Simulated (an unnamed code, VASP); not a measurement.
# ZrTeSe: VASP beside the unnamed code, part 2 of 2

Aim: how closely do two programs agree when they are given the same cell, functional and k mesh? The cell is taken from a series of runs on this material, whose earlier steps may have relaxed, scaled, displaced or heated it; both programs get it as it stands.

VASP 6.6.1 and the unnamed code.

So far: Starting point; the unnamed code: zone-centre phonons, PBE.

### 3. VASP: zone-centre phonons, PBE

Level of this step: PBE; plane waves and PAW (Zr_sv, Se, Te) (VASP).

The same cell, functional, mesh and smearing now go to VASP, with its own data sets.

Lines of VASP's logs that name or quote its potential files are left out.

INCAR

```
SYSTEM = ZrTeSe
PREC = Accurate
ENCUT = 500
EDIFF = 1E-08
NELM = 120
ISMEAR = 1
SIGMA = 0.2
LREAL = .FALSE.
ALGO = Normal
GGA = PE
NBANDS = 18
LASPH = .TRUE.
LORBIT = 11
LWAVE = .FALSE.
LCHARG = .FALSE.
ISIF = 2
IBRION = 8
GGA_COMPAT = .FALSE.
NELMDL = -8
KPAR = 2
```

POSCAR

```
ZrTeSe
1.0
    3.8112030030      0.0000000000      0.0000000000
   -1.9056015015      3.3005986196      0.0000000000
    0.0000000000      0.0000000000     30.0000000000
Zr Se Te
1 1 1
Direct
    0.0000000000      0.0000000000      0.3366780034
    0.3333333333      0.6666666667      0.3874410205
    0.6666666667      0.3333333333      0.2725476429
```

KPOINTS

```
Automatic mesh
0
Gamma
12 12 1
0 0 0
```

The projector-augmented-wave data sets are Zr_sv, Se and Te (PBE family, release 64).

On the command line:

```console
$ mpirun -np 2 vasp_std
```

Numbers of over 12 decimals in the logs are rounded to 6 here.

Log:

```text
[banner, memory and clock lines left out]
running    2 mpi-ranks, on    1 nodes
 distrk:  each k-point on    1 cores,    2 groups
 distr:  one band on    1 cores,    1 groups

 POSCAR found type information on POSCAR ZrSeTe
 POSCAR found :  3 types and       3 ions
 LDA part: xc-table for (Slater+PW92), standard interpolation
 POSCAR, INCAR and KPOINTS ok, starting setup
 FFT: planning ... GRIDC
 FFT: planning ... GRID_SOFT
 FFT: planning ... GRID
 WAVECAR not read
 entering main loop
       N       E                     dE             d eps       ncg     rms          rms(c)
DAV:   1     0.155965359326E+03    0.15597E+03   -0.95573E+03   876   0.923E+02
DAV:   2    -0.606926474529E+00   -0.15657E+03   -0.15335E+03   948   0.200E+02
DAV:   3    -0.186691536652E+02   -0.18062E+02   -0.18002E+02  1202   0.631E+01
DAV:   4    -0.197637397040E+02   -0.10946E+01   -0.10929E+01  1092   0.119E+01
DAV:   5    -0.197876011808E+02   -0.23861E-01   -0.23838E-01  1080   0.215E+00
DAV:   6    -0.197880934751E+02   -0.49229E-03   -0.49223E-03  1040   0.292E-01
DAV:   7    -0.197881055485E+02   -0.12073E-04   -0.12073E-04  1088   0.432E-02
DAV:   8    -0.197881058952E+02   -0.34676E-06   -0.34635E-06  1032   0.690E-03    0.127E+01
DAV:   9    -0.186227328943E+02    0.11654E+01   -0.54748E+00   760   0.117E+01    0.591E+00
DAV:  10    -0.185402597446E+02    0.82473E-01   -0.12211E+00   838   0.471E+00    0.239E+00
DAV:  11    -0.185108476168E+02    0.29412E-01   -0.22602E-01   908   0.232E+00    0.857E-01
DAV:  12    -0.185103082084E+02    0.53941E-03   -0.16102E-02  1000   0.753E-01    0.344E-01
DAV:  13    -0.185087303940E+02    0.15778E-02   -0.48770E-03   972   0.429E-01    0.114E-01
DAV:  14    -0.185082655190E+02    0.46487E-03   -0.83517E-04   974   0.166E-01    0.665E-02
[...]
DAV:  23    -0.185086180468E+02   -0.67013E-05   -0.12215E-07   844   0.103E-03    0.384E-04
DAV:  24    -0.185086251260E+02   -0.70792E-05   -0.27411E-07   830   0.114E-03    0.314E-04
DAV:  25    -0.185086266163E+02   -0.14904E-05   -0.99454E-09   816   0.419E-04    0.221E-04
DAV:  26    -0.185086284801E+02   -0.18637E-05   -0.39351E-08   776   0.464E-04    0.106E-04
DAV:  27    -0.185086288128E+02   -0.33273E-06   -0.17086E-09   800   0.158E-04    0.693E-05
DAV:  28    -0.185086289601E+02   -0.14732E-06    0.19971E-10   668   0.800E-05    0.361E-05
DAV:  29    -0.185086290043E+02   -0.44166E-07    0.63163E-10   634   0.473E-05    0.182E-05
DAV:  30    -0.185086290138E+02   -0.95381E-08    0.82882E-10   582   0.189E-05
   1 F= -.18508629E+02 E0= -.18507845E+02  d E =-.235267E-02
 Linear response reoptimize wavefunctions to high precision
DAV:   1    -0.185086290192E+02   -0.53860E-08    0.83213E-10   614   0.148E-05
DAV:   2    -0.185086290192E+02   -0.18190E-11    0.84874E-10   506   0.377E-06
 Linear response DOF=           6
 Linear response progress:
  Degree of freedom:   1/  6
       N       E                     dE             d eps       ncg     rms          rms(c)
RMM:   1    -0.715883345779E+00   -0.71588E+00    0.32497E+00  2761   0.154E+01
RMM:   2    -0.664107770297E+00    0.51776E-01   -0.25806E-01  4318   0.309E+00    0.206E-01
RMM:   3    -0.666455034767E+00   -0.23473E-02   -0.39650E-02  4978   0.952E-01    0.825E-02
RMM:   4    -0.668927185567E+00   -0.24722E-02   -0.70149E-03  6609   0.320E-01    0.520E-02
RMM:   5    -0.669420448520E+00   -0.49326E-03   -0.93713E-04  6661   0.115E-01    0.219E-02
RMM:   6    -0.669402623504E+00    0.17825E-04   -0.12558E-04  6958   0.532E-02    0.284E-03
RMM:   7    -0.669373557139E+00    0.29066E-04   -0.43534E-05  7103   0.282E-02    0.165E-03
RMM:   8    -0.669367219547E+00    0.63376E-05   -0.18939E-05  7259   0.177E-02    0.833E-04
RMM:   9    -0.669376960561E+00   -0.97410E-05   -0.12690E-05  7322   0.121E-02    0.330E-04
RMM:  10    -0.669379832212E+00   -0.28717E-05   -0.82931E-06  7341   0.857E-03    0.197E-04
RMM:  11    -0.669380843034E+00   -0.10108E-05   -0.68518E-06  7439   0.656E-03    0.238E-04
RMM:  12    -0.669380599557E+00    0.24348E-06   -0.51513E-06  7304   0.520E-03    0.299E-04
RMM:  13    -0.669380659273E+00   -0.59715E-07   -0.31987E-06  6965   0.430E-03    0.229E-04
RMM:  14    -0.669381033724E+00   -0.37445E-06   -0.27424E-06  7215   0.358E-03    0.235E-04
RMM:  15    -0.669381440013E+00   -0.40629E-06   -0.20357E-06  7192   0.303E-03    0.251E-04
RMM:  16    -0.669382463667E+00   -0.10237E-05   -0.22181E-06  6949   0.260E-03    0.250E-04
 first order change of Fermi-energy  -0.42411E-03
 force on displaced ion       1 direction 1 :  -3.623  -0.000   0.000
 Linear response progress:
  Degree of freedom:   2/  6
       N       E                     dE             d eps       ncg     rms          rms(c)
RMM:   1    -0.850820661248E+00   -0.85082E+00    0.38565E+00   745   0.161E+01
RMM:   2    -0.796507106211E+00    0.54314E-01   -0.24121E-01  1075   0.295E+00    0.226E-01
RMM:   3    -0.798676907467E+00   -0.21698E-02   -0.44611E-02  1259   0.920E-01    0.103E-01
RMM:   4    -0.801947505786E+00   -0.32706E-02   -0.10516E-02  1592   0.307E-01    0.787E-02
RMM:   5    -0.802275986916E+00   -0.32848E-03   -0.23814E-04  1636   0.782E-02    0.461E-02
RMM:   6    -0.802357277117E+00   -0.81290E-04   -0.84411E-05  1484   0.524E-02    0.132E-02
RMM:   7    -0.802336108585E+00    0.21169E-04   -0.32558E-05  1671   0.245E-02    0.924E-03
[...]
RMM:  11    -0.806766708296E-01    0.32903E-07    0.15104E-06  7049   0.507E-04    0.400E-05
RMM:  12    -0.806766714206E-01   -0.59102E-09   -0.75465E-07  7133   0.288E-04    0.190E-05
RMM:  13    -0.806766576526E-01    0.13768E-07    0.44034E-07  7114   0.165E-04    0.924E-06
RMM:  14    -0.806766845450E-01   -0.26892E-07   -0.28654E-07  7063   0.997E-05    0.953E-06
RMM:  15    -0.806767009540E-01   -0.16409E-07    0.14699E-07  7156   0.621E-05    0.535E-06
RMM:  16    -0.806766887126E-01    0.12241E-07   -0.11023E-07  6847   0.412E-05    0.318E-06
RMM:  17    -0.806766961400E-01   -0.74273E-08    0.34011E-08  6979   0.288E-05    0.103E-06
 first order change of Fermi-energy   0.18509E-03
 force on displaced ion       2 direction 1 :  -4.127   0.001   0.001
 Linear response progress:
  Degree of freedom:   4/  6
       N       E                     dE             d eps       ncg     rms          rms(c)
RMM:   1    -0.122509085339E+00   -0.12251E+00    0.23127E-03  1691   0.123E+00
RMM:   2    -0.115284611613E+00    0.72245E-02   -0.65280E-03  1315   0.365E-01    0.166E-01
RMM:   3    -0.115291360513E+00   -0.67489E-05   -0.78445E-04  1297   0.136E-01    0.116E-01
RMM:   4    -0.115418947667E+00   -0.12759E-03   -0.24127E-04  1432   0.674E-02    0.364E-02
RMM:   5    -0.115459725330E+00   -0.40778E-04   -0.86755E-05  1476   0.379E-02    0.100E-02
RMM:   6    -0.115447714401E+00    0.12011E-04   -0.25364E-05  1595   0.183E-02    0.547E-03
RMM:   7    -0.115428996490E+00    0.18718E-04   -0.52130E-06  1588   0.102E-02    0.133E-03
RMM:   8    -0.115429805431E+00   -0.80894E-06   -0.89120E-07  1674   0.473E-03    0.653E-04
RMM:   9    -0.115429344144E+00    0.46129E-06    0.32242E-06  1686   0.250E-03    0.256E-04
RMM:  10    -0.115429395385E+00   -0.51241E-07    0.51463E-06  1692   0.133E-03    0.140E-04
RMM:  11    -0.115428576026E+00    0.81936E-06    0.19975E-06  1673   0.764E-04    0.658E-05
RMM:  12    -0.115428272696E+00    0.30333E-06    0.15383E-06  1666   0.430E-04    0.388E-05
RMM:  13    -0.115428011336E+00    0.26136E-06    0.29251E-07  1570   0.316E-04    0.283E-05
RMM:  14    -0.115428054159E+00   -0.42823E-07    0.87506E-07  1691   0.170E-04    0.158E-05
RMM:  15    -0.115428084176E+00   -0.30018E-07    0.25065E-07  1621   0.109E-04    0.856E-06
RMM:  16    -0.115428071583E+00    0.12593E-07    0.29943E-07  1681   0.692E-05    0.582E-06
RMM:  17    -0.115428111643E+00   -0.40060E-07    0.14963E-09  1585   0.494E-05    0.614E-06
RMM:  18    -0.115428123729E+00   -0.12086E-07    0.98232E-08  1580   0.388E-05    0.323E-06
RMM:  19    -0.115428131891E+00   -0.81626E-08   -0.22107E-08  1637   0.286E-05    0.150E-06
 first order change of Fermi-energy  -0.92815E+00
 force on displaced ion       2 direction 3 :   0.000   0.000  -7.908
 Linear response progress:
  Degree of freedom:   5/  6
       N       E                     dE             d eps       ncg     rms          rms(c)
RMM:   1    -0.450405088838E-01   -0.45041E-01   -0.10270E-02  6613   0.813E-01
RMM:   2    -0.420270629481E-01    0.30134E-02   -0.56836E-03  5485   0.281E-01    0.650E-02
RMM:   3    -0.421593182709E-01   -0.13226E-03   -0.52645E-04  5639   0.913E-02    0.421E-02
RMM:   4    -0.422535345284E-01   -0.94216E-04   -0.14483E-04  6070   0.396E-02    0.269E-02
RMM:   5    -0.423955476430E-01   -0.14201E-03   -0.41945E-05  5579   0.286E-02    0.368E-03
RMM:   6    -0.423918768484E-01    0.36708E-05   -0.11537E-05  6322   0.109E-02    0.231E-03
RMM:   7    -0.423929461576E-01   -0.10693E-05   -0.66488E-06  6669   0.523E-03    0.843E-04
RMM:   8    -0.423913879343E-01    0.15582E-05   -0.59889E-08  6808   0.240E-03    0.390E-04
RMM:   9    -0.423924317876E-01   -0.10439E-05   -0.25183E-06  6838   0.135E-03    0.207E-04
RMM:  10    -0.423926397652E-01   -0.20798E-06    0.20951E-06  7029   0.720E-04    0.146E-04
RMM:  11    -0.423929166680E-01   -0.27690E-06   -0.75451E-07  6763   0.436E-04    0.277E-05
RMM:  12    -0.423928830477E-01    0.33620E-07    0.67134E-07  6973   0.251E-04    0.318E-05
RMM:  13    -0.423929247967E-01   -0.41749E-07   -0.26310E-07  7023   0.151E-04    0.191E-05
RMM:  14    -0.423929390538E-01   -0.14257E-07    0.25502E-07  7217   0.923E-05    0.168E-05
RMM:  15    -0.423929756948E-01   -0.36641E-07   -0.11025E-07  6547   0.623E-05    0.379E-06
RMM:  16    -0.423929855890E-01   -0.98942E-08    0.10157E-07  7021   0.418E-05    0.156E-06
RMM:  17    -0.423929942463E-01   -0.86574E-08   -0.24584E-08  6911   0.296E-05    0.122E-06
 first order change of Fermi-energy   0.22929E-03
 force on displaced ion       3 direction 1 :  -2.353   0.000  -0.001
 Linear response progress:
  Degree of freedom:   6/  6
       N       E                     dE             d eps       ncg     rms          rms(c)
RMM:   1    -0.835783123593E-01   -0.83578E-01    0.20901E-03  1731   0.861E-01
RMM:   2    -0.792299948673E-01    0.43483E-02   -0.60794E-03  1395   0.305E-01    0.135E-01
RMM:   3    -0.792169813479E-01    0.13014E-04   -0.56756E-04  1389   0.108E-01    0.957E-02
RMM:   4    -0.792782804818E-01   -0.61299E-04   -0.19702E-04  1495   0.512E-02    0.613E-02
RMM:   5    -0.793170346332E-01   -0.38754E-04   -0.61658E-05  1476   0.326E-02    0.260E-02
RMM:   6    -0.793480514959E-01   -0.31017E-04   -0.30373E-05  1422   0.224E-02    0.659E-03
RMM:   7    -0.793466031896E-01    0.14483E-05   -0.10923E-05  1611   0.114E-02    0.273E-03
RMM:   8    -0.793447322570E-01    0.18709E-05   -0.10894E-05  1659   0.530E-03    0.167E-03
RMM:   9    -0.793452230966E-01   -0.49084E-06   -0.56804E-06  1654   0.280E-03    0.105E-03
RMM:  10    -0.793456778196E-01   -0.45472E-06   -0.51488E-07  1592   0.200E-03    0.335E-04
RMM:  11    -0.793458497932E-01   -0.17197E-06   -0.24594E-06  1675   0.916E-04    0.153E-04
RMM:  12    -0.793460809425E-01   -0.23115E-06    0.58769E-08  1659   0.532E-04    0.975E-05
RMM:  13    -0.793465882358E-01   -0.50729E-06   -0.79922E-07  1636   0.349E-04    0.634E-05
RMM:  14    -0.793468812161E-01   -0.29298E-06   -0.27644E-07  1624   0.210E-04    0.432E-05
RMM:  15    -0.793471833612E-01   -0.30215E-06   -0.61627E-07  1569   0.169E-04    0.421E-05
RMM:  16    -0.793472266272E-01   -0.43266E-07   -0.41046E-07  1607   0.960E-05    0.170E-05
RMM:  17    -0.793472521918E-01   -0.25565E-07   -0.28153E-07  1751   0.541E-05    0.572E-06
RMM:  18    -0.793472585840E-01   -0.63922E-08   -0.62989E-09  1560   0.395E-05    0.404E-06
 first order change of Fermi-energy  -0.70419E+00
 force on displaced ion       3 direction 3 :   0.000  -0.000  -7.866
 Linear response finished
```

From OUTCAR (step 3):

```text
ion  position               nearest neighbor table
   1  0.000  0.000  0.337-   2 2.68   2 2.68   2 2.68   3 2.92   3 2.92   3 2.92
   2  0.333  0.667  0.387-   1 2.68   1 2.68   1 2.68
   3  0.667  0.333  0.273-   1 2.92   1 2.92   1 2.92

  LATTYP: Found a hexagonal cell.
 ALAT       =     3.8112030030
 C/A-ratio  =     7.8715303216

 Subroutine GETGRP returns: Found  6 space group operations
 (whereof  6 operations were pure point group operations)

The static configuration has the point symmetry C_3v.

 Found     19 irreducible k-points:

   k-points           NKPTS =     19   k-points in BZ     NKDIM =     19   number of bands    NBANDS=     18

   dimension x,y,z NGX =    28 NGY =   28 NGZ =  224
   dimension x,y,z NGXF=    56 NGYF=   56 NGZF=  448

   ENCUT  =  500.0 eV  36.75 Ry    6.06 a.u.   6.95  6.95 54.70*2*pi/ulx,y,z

   NELECT =      24.0000    total number of electrons

 k-points in reciprocal lattice and weights: Automatic mesh
   0.00000000  0.00000000  0.00000000       0.007
   0.08333333 -0.00000000  0.00000000       0.042
   0.16666667 -0.00000000  0.00000000       0.042
   0.25000000 -0.00000000  0.00000000       0.042
   0.33333333 -0.00000000  0.00000000       0.042
   0.41666667 -0.00000000  0.00000000       0.042
   0.50000000 -0.00000000  0.00000000       0.021
   0.08333333  0.08333333  0.00000000       0.042
   0.16666667  0.08333333  0.00000000       0.083
[...]
0.33333333  0.25000000  0.00000000       0.083
   0.33333333  0.33333333  0.00000000       0.014

 average (electrostatic) potential at core
       1 -87.1468       2 -60.7086       3 -96.4838

  Total        0.9417962      0.9417962      0.0411405     -0.0000000     -0.0000000      0.0000000
  in kB        3.9984480      3.9984480      0.1746645     -0.0000000     -0.0000000      0.0000000
  external PRESSURE =       2.7238535 kB  Pullay stress =       0.0000000 kB

  energy-cutoff  :      500.00
  volume of cell :      377.38
      direct lattice vectors                 reciprocal lattice vectors
     3.811203003  0.000000000  0.000000000     0.262384344  0.151487672  0.000000000
    -1.905601502  3.300598620  0.000000000     0.000000000  0.302975343  0.000000000
     0.000000000  0.000000000 30.000000000     0.000000000  0.000000000  0.033333333

 POSITION                                       TOTAL-FORCE (eV/Angst)
 -----------------------------------------------------------------------------------
      0.00000      0.00000     10.10034        -0.000000     -0.000000     -0.004143
     -0.00000      2.20040     11.62323         0.000000      0.000000      0.017292
      1.90560      1.10020      8.17643         0.000000      0.000000     -0.013149
 -----------------------------------------------------------------------------------
    total drift:                                0.000000     -0.000000     -0.000155

 Eigenvectors and eigenvalues of the dynamical matrix
 ----------------------------------------------------

   1 f  =    7.405667 THz    46.531180 2PiTHz  247.026471 cm-1    30.627365 meV
             X         Y         Z           dx          dy          dz
      0.000000  0.000000 10.100340    -0.000000    0.000000    0.811890
     -0.000000  2.200399 11.623231    -0.000000    0.000000   -0.508825
      1.905602  1.100200  8.176429     0.000000   -0.000000   -0.286237

   2 f  =    4.647273 THz    29.199674 2PiTHz  155.016325 cm-1    19.219566 meV
             X         Y         Z           dx          dy          dz
      0.000000  0.000000 10.100340     0.000000    0.000000   -0.185676
     -0.000000  2.200399 11.623231    -0.000000   -0.000000   -0.689883
      1.905602  1.100200  8.176429     0.000000    0.000000    0.699704

   3 f  =    4.390872 THz    27.588660 2PiTHz  146.463710 cm-1    18.159178 meV
             X         Y         Z           dx          dy          dz
      0.000000  0.000000 10.100340     0.000003    0.610950    0.000000
     -0.000000  2.200399 11.623231    -0.000004   -0.784520   -0.000000
      1.905602  1.100200  8.176429     0.000001    0.106153   -0.000000

   4 f  =    4.390872 THz    27.588660 2PiTHz  146.463710 cm-1    18.159178 meV
             X         Y         Z           dx          dy          dz
      0.000000  0.000000 10.100340    -0.610950    0.000003    0.000000
     -0.000000  2.200399 11.623231     0.784520   -0.000004   -0.000000
      1.905602  1.100200  8.176429    -0.106153    0.000001    0.000000

   5 f  =    2.776498 THz    17.445252 2PiTHz   92.614010 cm-1    11.482669 meV
             X         Y         Z           dx          dy          dz
      0.000000  0.000000 10.100340     0.000001    0.570674    0.000000
     -0.000000  2.200399 11.623231     0.000001    0.343491    0.000000
      1.905602  1.100200  8.176429    -0.000002   -0.745885    0.000000

   6 f  =    2.776498 THz    17.445252 2PiTHz   92.614010 cm-1    11.482669 meV
             X         Y         Z           dx          dy          dz
      0.000000  0.000000 10.100340     0.570674   -0.000001    0.000000
     -0.000000  2.200399 11.623231     0.343491   -0.000001    0.000000
      1.905602  1.100200  8.176429    -0.745885    0.000002    0.000000

   7 f/i=    0.000123 THz     0.000771 2PiTHz    0.004093 cm-1     0.000508 meV
             X         Y         Z           dx          dy          dz
      0.000000  0.000000 10.100340     0.000000    0.000000   -0.553497
     -0.000000  2.200399 11.623231     0.000000    0.000000   -0.514936
      1.905602  1.100200  8.176429     0.000000    0.000000   -0.654586

   8 f/i=    0.020323 THz     0.127696 2PiTHz    0.677918 cm-1     0.084051 meV
             X         Y         Z           dx          dy          dz
      0.000000  0.000000 10.100340    -0.547726   -0.032668   -0.000000
     -0.000000  2.200399 11.623231    -0.515362   -0.030738   -0.000000
      1.905602  1.100200  8.176429    -0.656395   -0.039149   -0.000000

   9 f/i=    0.020323 THz     0.127696 2PiTHz    0.677918 cm-1     0.084051 meV
             X         Y         Z           dx          dy          dz
      0.000000  0.000000 10.100340     0.032668   -0.547726   -0.000000
     -0.000000  2.200399 11.623231     0.030738   -0.515362   -0.000000
      1.905602  1.100200  8.176429     0.039149   -0.656395   -0.000000

 ELASTIC MODULI CONTR FROM IONIC RELAXATION (kBar)
 Direction    XX          YY          ZZ          XY          YZ          ZX
 --------------------------------------------------------------------------------
 XX         -96.0346    -57.5359   -130.2336      0.0000     45.7677      0.0000
 YY         -57.5359    -96.0346   -130.2336     -0.0000    -45.7677      0.0000
 ZZ        -130.2336   -130.2336   -225.4379     -0.0000     -0.0000      0.0000
 XY           0.0000     -0.0000     -0.0000    -19.2494     -0.0000     41.1554
 YZ          45.7677    -45.7677     -0.0000     -0.0000   -120.6396      0.0000
 ZX           0.0000      0.0000      0.0000     41.1554      0.0000    -93.8255
 --------------------------------------------------------------------------------
```

### 4. Side by side

Known differences besides the potentials themselves: the unnamed code cuts the interaction across the vacuum, VASP repeats the sheet without a dipole correction; the data sets hold 44 valence electrons in the unnamed code (on its PAW soft_1 files) and 24 in VASP; the cutoff is 420 eV in the unnamed code and 500 eV in VASP. Total energies have different zeros and are not compared.

Compared:

```tsv
quantity	unnamed code	VASP	difference
optical mode 1 to 2 (cm⁻¹)	92.0	92.6	-0.61 %
optical mode 3 to 4 (cm⁻¹)	145.3	146.5	-0.82 %
optical mode 5 (cm⁻¹)	154.8	155.0	-0.15 %
optical mode 6 (cm⁻¹)	246.8	247.0	-0.08 %
```

Modes are paired by rising frequency, not by their patterns, so a pair may set unlike modes beside each other; they are those without the splitting of longitudinal modes. Where the cell holds vacuum, a pressure given here is an average over it and none of the material.

### 5. Summary of results

```json
{
 "r.m.s. difference of the optical zone-centre modes, each program's sorted by frequency (zone-centre phonons, PBE)": "0.78 cm⁻¹",
 "difference in optical mode 3 to 4 (zone-centre phonons, PBE)": "-0.8 %"
}
```

What this shows: The r.m.s. difference of the optical zone-centre modes, each program's sorted by frequency is 0.78 cm⁻¹ (zone-centre phonons, PBE). The data sets hold unlike numbers of valence electrons (44 in the unnamed code and 24 in VASP), so part of the differences may come from the potentials. Among the rows given in per cent, the largest difference of the zone-centre phonons, PBE pair is in optical mode 3 to 4, -0.8 %. VASP runs on this material, other cells and data sets included, that failed, so that no pair exists: zone-centre phonons, PBE (timeout). How closely two codes agree says nothing of how well the functional describes the real material.

[Lines on the potential files, build, host, timing and source positions are cut from VASP's logs without a mark.]

[Logs are printed without paths, hosts, clocks, repeated set-up lines and the standing remarks that a program may print on its own settings, such as how far it seeks lower states.]

[Hosts, paths, dates, database ids (printed as entryN), source tags and the programs' standing remarks are cut or masked in the printed files.]

[VASP runs that did not converge can be left out without a line of their own.]
